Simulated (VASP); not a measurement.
A convergence study with VASP on SrCl2 (fluorite): a few settings are varied, all else stays as given below, so the limit is that of these other settings. The cell's lengths are 1 % over those of the tabulated start and one atom is moved, so it is off equilibrium.

```
SrCl2
1.0
    0.00000     3.52490     3.52490
    3.52490     0.00000     3.52490
    3.52490     3.52490     0.00000
Sr Cl
1 2
Cartesian
  0.00000   0.00000   0.00000
  1.76245   1.76245   1.76245
  5.34795   5.28735   5.28735
```

These are PBE GGA, VASP's PBE PAW potentials (set 64) (plane waves; VASP) values and carry that method's errors. The last row used: LREAL = Auto, 600 eV cut-off, 4×4×4 Γ-centred mesh, Gaussian smearing of 0.050 eV, potentials Sr_sv Cl.

Gaps are read on the run's mesh, which can miss a band edge.

```
setting                                        E (eV/atom)  pressure (GPa)  largest force (eV/Å)  gap on the mesh (eV)  plane waves
---------------------------------------------  -----------  --------------  --------------------  --------------------  -----------
ENCUT = 300, LREAL = .FALSE., PREC = Normal        -4.2611           -0.29                 0.149                 5.208         1056
ENCUT = 400, LREAL = .FALSE., PREC = Normal        -4.2614           -0.05                 0.150                 5.209         1639
ENCUT = 500, LREAL = .FALSE., PREC = Normal        -4.2622           -0.04                 0.150                 5.212         2252
ENCUT = 600, LREAL = .FALSE., PREC = Normal        -4.2624            0.01                 0.150                 5.213         2954
ENCUT = 500, LREAL = .FALSE., PREC = Accurate      -4.2622           -0.04                 0.150                 5.212         2252
ENCUT = 600, LREAL = .FALSE., PREC = Accurate      -4.2624            0.01                 0.150                 5.213         2954
ENCUT = 300, LREAL = Auto, PREC = Normal           -4.2615           -0.26                 0.149                 5.208         1056
ENCUT = 400, LREAL = Auto, PREC = Normal        (withheld)      (withheld)                 0.152            (withheld)         1639
ENCUT = 500, LREAL = Auto, PREC = Normal           -4.2627            0.00                 0.152                 5.213         2252
ENCUT = 600, LREAL = Auto, PREC = Normal           -4.2630           -0.04                 0.147                 5.213         2954
ENCUT = 300, LREAL = Auto, PREC = Accurate         -4.2615           -0.29                 0.149                 5.208         1056
ENCUT = 400, LREAL = Auto, PREC = Accurate         -4.2618           -0.04                 0.150                 5.209         1639
ENCUT = 500, LREAL = Auto, PREC = Accurate         -4.2624           -0.05                 0.150                 5.213         2252
ENCUT = 600, LREAL = Auto, PREC = Accurate      (withheld)            0.01                 0.150                 5.213         2954
```

Complete the blanks.

- ENCUT = 600, LREAL = Auto, PREC = Accurate, E (eV/atom): -4.2626
- ENCUT = 400, LREAL = Auto, PREC = Normal, E (eV/atom): -4.2613
- ENCUT = 400, LREAL = Auto, PREC = Normal, pressure (GPa): -0.07
- ENCUT = 400, LREAL = Auto, PREC = Normal, gap on the mesh (eV): 5.210

Left out are rungs that failed or repeat a setting and relaxations that didn't move; long series are thinned to 24 rows.

The compound is SrCl2 in the fluorite structure. The cell was not relaxed at this level, it is distorted from the ideal structure.
